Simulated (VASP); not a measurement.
Output of a VASP run:

**OSZICAR**
```
       N       E                     dE             d eps       ncg     rms          rms(c)
DAV:   1     0.790701618942E+02    0.79070E+02   -0.82890E+03  1848   0.132E+03
DAV:   2    -0.220553513495E+02   -0.10113E+03   -0.97146E+02  2116   0.315E+02
DAV:   3    -0.255974461145E+02   -0.35421E+01   -0.34593E+01  2408   0.517E+01
DAV:   4    -0.256620168463E+02   -0.64571E-01   -0.64221E-01  2209   0.612E+00
DAV:   5    -0.256632678449E+02   -0.12510E-02   -0.12498E-02  2403   0.643E-01    0.224E+01
DAV:   6    -0.222595104883E+02    0.34038E+01   -0.17436E+01  2047   0.319E+01    0.832E+00
DAV:   7    -0.221864945260E+02    0.73016E-01   -0.40110E-01  2099   0.545E+00    0.524E+00
DAV:   8    -0.221612328842E+02    0.25262E-01   -0.92855E-02  1986   0.290E+00    0.444E-01
DAV:   9    -0.221595251733E+02    0.17077E-02   -0.16246E-02  2118   0.811E-01    0.228E-01
DAV:  10    -0.221591499134E+02    0.37526E-03   -0.24986E-03  2102   0.427E-01    0.316E-02
DAV:  11    -0.221591378408E+02    0.12073E-04   -0.76359E-05  2192   0.947E-02    0.194E-02
DAV:  12    -0.221591351292E+02    0.27116E-05   -0.11083E-05  2165   0.330E-02    0.949E-03
DAV:  13    -0.221591347909E+02    0.33833E-06   -0.52643E-07  1011   0.907E-03
   1 F= -.22159135E+02 E0= -.22158993E+02  d E =-.425947E-03
```

**OUTCAR**
```
------------------------ aborting loop because EDIFF is reached ----------------------------------------
  FORCE on cell =-STRESS in cart. coord.  units (eV):
  Direction    XX          YY          ZZ          XY          YZ          ZX
  --------------------------------------------------------------------------------------
  Total       -2.0310905     -2.0310905     -2.0310905     -0.0000000     -0.0000000      0.0000000
  in kB     -138.2594253   -138.2594253   -138.2594253     -0.0000000     -0.0000000      0.0000000
  external PRESSURE =    -138.2594253 kB  Pullay stress =       0.0000000 kB
  volume of cell :       23.54
      direct lattice vectors                 reciprocal lattice vectors
     0.000000000  2.274600000  2.274600000    -0.219818869  0.219818869  0.219818869
     2.274600000  0.000000000  2.274600000     0.219818869 -0.219818869  0.219818869
     2.274600000  2.274600000  0.000000000     0.219818869  0.219818869 -0.219818869
  FREE ENERGIE OF THE ION-ELECTRON SYSTEM (eV)
  ---------------------------------------------------
  free  energy   TOTEN  =       -22.1591347909 eV

  energy  without entropy=      -22.1587088435  energy(sigma->0) =      -22.15899281
```
(Selected blocks of OUTCAR.)

**POSCAR**
```
TaC
1
    0.0000000000     2.2746000000     2.2746000000
    2.2746000000     0.0000000000     2.2746000000
    2.2746000000     2.2746000000     0.0000000000
Ta C
1 1
Direct
  0.0000000000   0.0000000000   0.0000000000
  0.5000000000   0.5000000000   0.5000000000
```

Q: Reconstruct the remaining input files.

A: This is not unique; one that fits is the input of the run itself, PBE GGA, plane waves, VASP's PBE PAW potentials (set 64).

**INCAR**
```
# general
SYSTEM   =  TaC
PREC     =  Accurate
ENCUT    =  520
LREAL    =  F
LASPH    =  T

# electronic loop
EDIFF    =  1E-6
NELM     =  100
ALGO     =  Normal
LMAXMIX  =  6

# smearing
ISMEAR   =  1
SIGMA    =  0.1

# functional
GGA      =  PE

# ions
ISIF     =  2

# output
LWAVE    =  F
LCHARG   =  F
```

KPOINTS:
```
Automatic mesh
0
Gamma
13 13 13
0 0 0
```

POTCAR, in this order: Ta_pv C (PBE.64 set). Program: vasp_std.

The compound is TaC in the rock salt structure. The cell was not relaxed at this level. The run is one of a series of settings (KPOINTS 13×13×13 Γ-centred mesh against the base run), some of them coarse on purpose. The electron count is odd and the run is not spin-polarised, which forces a metal.
